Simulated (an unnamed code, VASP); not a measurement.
**WF2: VASP beside the unnamed code**

INCAR

```
  PREC = Accurate
  ENCUT = 600
  EDIFF = 1E-7
  ISMEAR = 0
  SIGMA = 0.1
  LREAL = False
  LASPH = True
  NELM = 60
  ALGO = Normal
  ISIF = 3
  LWAVE = False
  LCHARG = False
  GGA = PS
  IBRION = 2
  NSW = 100
  EDIFFG = -0.05
```

Contents of KPOINTS:

```
regular mesh
0
Gamma
  12 12 4
```

The input POSCAR:

```
WF2
1.0
    2.8314000000      0.0000000000      0.0000000000
   -1.4157000000      2.4520643283      0.0000000000
    0.0000000000      0.0000000000      4.4288900107
W F
1 2
Direct
    0.0000000000      0.0000000000      0.0000000000
    0.3333333333      0.6666666667      0.2522516935
    0.6666666667      0.3333333333      0.7477483065
```

Input for the unnamed code:

```yaml
crystal:
  lattice:
    - [2.8314, 0.0, 0.0]
    - [-1.4157, 2.4520643283, 0.0]
    - [0.0, 0.0, 4.4288900107]
  atoms:
    - { symbol: W, position: [0.0, 0.0, 0.0] }
    - { symbol: F, position: [0.3333333333, 0.6666666667, 0.2522516935] }
    - { symbol: F, position: [0.6666666667, 0.3333333333, 0.7477483065] }
basis:
  ecutwfc: 420
kpoints:
  mp_grid: { grid: [12, 12, 4] }
hamiltonian:
  xc: pbesol
scf:
  occupations: { method: gaussian, width: 0.1 }
output:
  forces: true
  stress: true
  eigenvalues: true
relax:
  adjacent_minimum: "off"
  f_tol: 0.05
  max_steps: 80
  cell: { stress_tol: 0.5 }
```

The cell was built by a generator and needn't be a form met in nature.

Alike in both runs: task relaxation of cell and atoms; functional PBEsol; k mesh 12 × 12 × 4; occupations gaussian, width 0.1 eV; no spin polarisation.

|  | VASP | unnamed code |
| --- | --- | --- |
| version | VASP 6.6.1 | unnamed code |
| potentials or method | VASP PAW PBE potentials, release 64 (W_sv, F) | scalar-relativistic, plane waves, PAW |
| plane-wave cutoff (eV) | 600 | 420 |
| valence electrons in the cell | 28 | 28 |

```tsv
	VASP	unnamed code	unnamed code less VASP
gap on the k mesh at the Fermi level, each at its own relaxed structure (eV)	none	none	-
relaxed volume (Å³/atom)	11.86	12.79	+0.922
relaxed cell length with the largest relative difference (Å)	5.385	5.836	+0.4513
energy change over the relaxation (meV/atom)	-927	-900	+27.0
```

A gap of «none» marks a metal or a gap that the smearing closes. One of these differences is far larger than is usual between the two programs; its cause wasn't traced.

Caveats: the volume moved by over 15 % (VASP); the PAW data sets were made with another functional, which shifts forces and pressure a little (VASP). The runs have no spin-orbit coupling, so splittings on W are missing.

Cost of the runs:

- unnamed code: 14 s of wall time on 1 thread of an AMD EPYC 9R45 (Zen 5), started by `dft run input.yaml --threads 1 --pin off --max-ram 2560MiB --backend cpu --events-out ev --progress --plain --runs-dir out`.

Each time is that of a single run on a host shared with other jobs, which can slow it. The unnamed code's time covers its whole relaxation, of 15 steps. The unnamed code was a development build. These times show the scale of the cost.
